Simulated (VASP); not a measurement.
Calculation: PBE GGA, VASP's PBE PAW potentials (set 64) (plane waves; VASP).

VASP input:

### INCAR
```
# general
SYSTEM  = ZnSe(110) slab
PREC    = Normal
ENCUT   = 400
LREAL   = F
LASPH   = T

# electronic loop
EDIFF   = 1E-6
NELM    = 100
NELMIN  = 4
ALGO    = Normal
LMAXMIX = 4

# smearing
ISMEAR  = 0
SIGMA   = 0.05

# functional
GGA     = PE

# output
LWAVE   = F
LCHARG  = F
LORBIT  = 11
LVHAR   = T

# other
LDIPOL  = T
IDIPOL  = 3
DIPOL   = 0.5 0.5 0.5
```

File KPOINTS:
```
Automatic mesh
0
Gamma
4 5 1
0 0 0
```

POSCAR:
```
ZnSe(110) slab
1
    5.7412593462     0.0000000000     0.0000000000
    0.0000000000     4.0596829613     0.0000000000
    0.0000000000     0.0000000000    31.4272506591
Zn Se
8 8
Direct
  0.9426922433   0.0000000000   0.7108478543
  0.5163256607   0.5000000000   0.6656094065
  0.0091558941   0.0000000000   0.5956273718
  0.5088279013   0.5000000000   0.5333595989
  0.0088279013   0.0000000000   0.4666404011
  0.5091558941   0.5000000000   0.4043726282
  0.0163256607   0.0000000000   0.3343905935
  0.4426922433   0.5000000000   0.2891521457
  0.2633171919   0.0000000000   0.6607053699
  0.7439038446   0.5000000000   0.7319438161
  0.2585006321   0.0000000000   0.5315139081
  0.7572766319   0.5000000000   0.5982506967
  0.2572766319   0.0000000000   0.4017493033
  0.7585006321   0.5000000000   0.4684860919
  0.2439038446   0.0000000000   0.2680561839
  0.7633171919   0.5000000000   0.3392946301
```

POTCAR, in this order: Zn Se (PBE.64 set). Program: vasp_std. Read from the step before: WAVECAR.

The resulting files:

### OUTCAR
```
 ion  position               nearest neighbor table
   1  0.943  0.000  0.711-  10 2.42  10 2.42   9 2.42
   2  0.516  0.500  0.666-  10 2.46   9 2.50   9 2.50  12 2.53
   3  0.009  0.000  0.596-  11 2.47  12 2.49  12 2.49   9 2.51
   4  0.509  0.500  0.533-  11 2.49  11 2.49  12 2.49  14 2.49
   5  0.009  0.000  0.467-  14 2.49  14 2.49  13 2.49  11 2.49
   6  0.509  0.500  0.404-  14 2.47  13 2.49  13 2.49  16 2.51
   7  0.016  0.000  0.334-  15 2.46  16 2.50  16 2.50  13 2.53
   8  0.443  0.500  0.289-  15 2.42  15 2.42  16 2.42
   9  0.263  0.000  0.661-   1 2.42   2 2.50   2 2.50   3 2.51
  10  0.744  0.500  0.732-   1 2.42   1 2.42   2 2.46
  11  0.259  0.000  0.532-   3 2.47   4 2.49   4 2.49   5 2.49
  12  0.757  0.500  0.598-   4 2.49   3 2.49   3 2.49   2 2.53
  13  0.257  0.000  0.402-   5 2.49   6 2.49   6 2.49   7 2.53
  14  0.759  0.500  0.468-   6 2.47   5 2.49   5 2.49   4 2.49
  15  0.244  0.000  0.268-   8 2.42   8 2.42   7 2.46
  16  0.763  0.500  0.339-   8 2.42   7 2.50   7 2.50   6 2.51
  LATTYP: Found a simple orthorhombic cell.
 ALAT       =     4.0596829613
 B/A-ratio  =     1.4142137209
 C/A-ratio  =     7.7413066386
 Subroutine PRICEL returns:
 Original cell was already a primitive cell.
 Subroutine GETGRP returns: Found  4 space group operations
The static configuration has the point symmetry C_1h.
 The point group associated with its full space group is C_2v.
The dynamic configuration has the point symmetry C_1h.
 Subroutine INISYM returns: Found  4 space group operations
 Subroutine IBZKPT returns following result:
 Found      9 irreducible k-points:

 Following reciprocal coordinates:
            Coordinates               Weight
  0.000000  0.000000  0.000000      1.000000
  0.250000  0.000000  0.000000      2.000000
  0.500000  0.000000  0.000000      1.000000
  0.000000  0.200000  0.000000      2.000000
  0.250000  0.200000  0.000000      4.000000
  0.500000  0.200000  0.000000      2.000000
  0.000000  0.400000  0.000000      2.000000
  0.250000  0.400000  0.000000      4.000000
  0.500000  0.400000  0.000000      2.000000
   k-points           NKPTS =      9   k-points in BZ     NKDIM =      9   number of bands    NBANDS=     86
   number of dos      NEDOS =    301   number of ions     NIONS =     16
   total plane-waves  NPLWV =  89600
   dimension x,y,z NGX =    28 NGY =   20 NGZ =  160
   dimension x,y,z NGXF=    56 NGYF=   40 NGZF=  320
   ions per type =               8   8
   PREC   = normal    normal or accurate (medium, high low for compatibility)
   ISTART =      1    job   : 0-new  1-cont  2-samecut
   ICHARG =      0    charge: 1-file 2-atom 10-const
   ISPIN  =      1    spin polarized calculation?
   LNONCOLLINEAR =      F non collinear calculations
   LSORBIT =      F    spin-orbit coupling
   INIWAV =      1    electr: 0-lowe 1-rand  2-diag
   ENCUT  =  400.0 eV  29.40 Ry    5.42 a.u.   9.36  6.62 51.25*2*pi/ulx,y,z
   NELM   =    100;   NELMIN=  4; NELMDL=  0     # of ELM steps
   EDIFF  = 0.1E-05   stopping-criterion for ELM
   LREAL  =      F    real-space projection
   NLSPLINE    = F    spline interpolate recip. space projectors
   LMAXMIX     =    4 max onsite mixed and CHGCAR
   VOSKOWN=      0    Vosko Wilk Nusair interpolation
   EDIFFG = 0.1E-04   stopping-criterion for IOM
   NSW    =      0    number of steps for IOM
   NBLOCK =      1;   KBLOCK =      1    inner block; outer block
   IBRION =     -1    ionic relax: 0-MD 1-quasi-New 2-CG
   NFREE  =      0    steps in history (QN), initial steepest desc. (CG)
   ISIF   =      2    stress and relaxation
   ISYM   =      2    0-nonsym 1-usesym 2-fastsym
   TEIN   =    0.0    initial temperature
   TEBEG  =    0.0;   TEEND  =   0.0 temperature during run
   SMASS  =  -3.00    Nose mass-parameter (am)
   PSTRESS=    0.0 pullay stress
   NELECT =     144.0000    total number of electrons
   EFERMI =   0.00;   METHOD = LEGACY
...
```

OSZICAR:
```
       N       E                     dE             d eps       ncg     rms          rms(c)
DAV:   1    -0.473276501958E+02   -0.47328E+02   -0.11729E-04  2366   0.837E-02    0.124E-02
DAV:   2    -0.473276446552E+02    0.55406E-05   -0.62594E-05  1746   0.105E-01    0.111E-02
DAV:   3    -0.473276427313E+02    0.19239E-05   -0.10034E-05  1816   0.184E-02    0.754E-03
DAV:   4    -0.473276420472E+02    0.68402E-06   -0.27824E-06  1346   0.166E-02
   1 F= -.47327642E+02 E0= -.47327642E+02  d E =-.165772E-13
```

File OUTCAR:
```
------------------------ aborting loop because EDIFF is reached ----------------------------------------
  FORCE on cell =-STRESS in cart. coord.  units (eV):
  Direction    XX          YY          ZZ          XY          YZ          ZX
  --------------------------------------------------------------------------------------
  Total       -1.3343641     -2.1084136     -1.0453516      0.0000000      0.0000000      0.0000000
  in kB       -2.9186315     -4.6116965     -2.2864795      0.0000000      0.0000000      0.0000000
  external PRESSURE =      -3.2722692 kB  Pullay stress =       0.0000000 kB
  volume of cell :      732.50
      direct lattice vectors                 reciprocal lattice vectors
     5.741259346  0.000000000  0.000000000     0.174177814  0.000000000  0.000000000
     0.000000000  4.059682961  0.000000000     0.000000000  0.246324654  0.000000000
     0.000000000  0.000000000 31.427250659     0.000000000  0.000000000  0.031819519
  FREE ENERGIE OF THE ION-ELECTRON SYSTEM (eV)
  ---------------------------------------------------
  free  energy   TOTEN  =       -47.3276420472 eV

  energy  without entropy=      -47.3276420472  energy(sigma->0) =      -47.32764205

 total charge

# of ion       s       p       d       tot
------------------------------------------
    1        0.569   0.381   9.773  10.723
    2        0.524   0.412   9.780  10.717
    3        0.525   0.414   9.781  10.719
    4        0.525   0.415   9.781  10.721
    5        0.525   0.415   9.781  10.721
    6        0.525   0.414   9.781  10.719
    7        0.524   0.412   9.780  10.717
    8        0.569   0.381   9.773  10.723
    9        1.439   2.406   0.027   3.872
   10        1.455   2.361   0.025   3.841
   11        1.438   2.407   0.027   3.873
   12        1.439   2.400   0.026   3.865
   13        1.439   2.400   0.026   3.865
   14        1.438   2.407   0.027   3.873
   15        1.455   2.361   0.025   3.841
   16        1.439   2.406   0.027   3.872
--------------------------------------------------
tot         15.827  22.392  78.441 116.660
```
(Selected blocks of OUTCAR.)

The run did not end as a converged relaxation.

The cell is a thin slab with vacuum, built from ZnSe (zinc blende): (110) face.
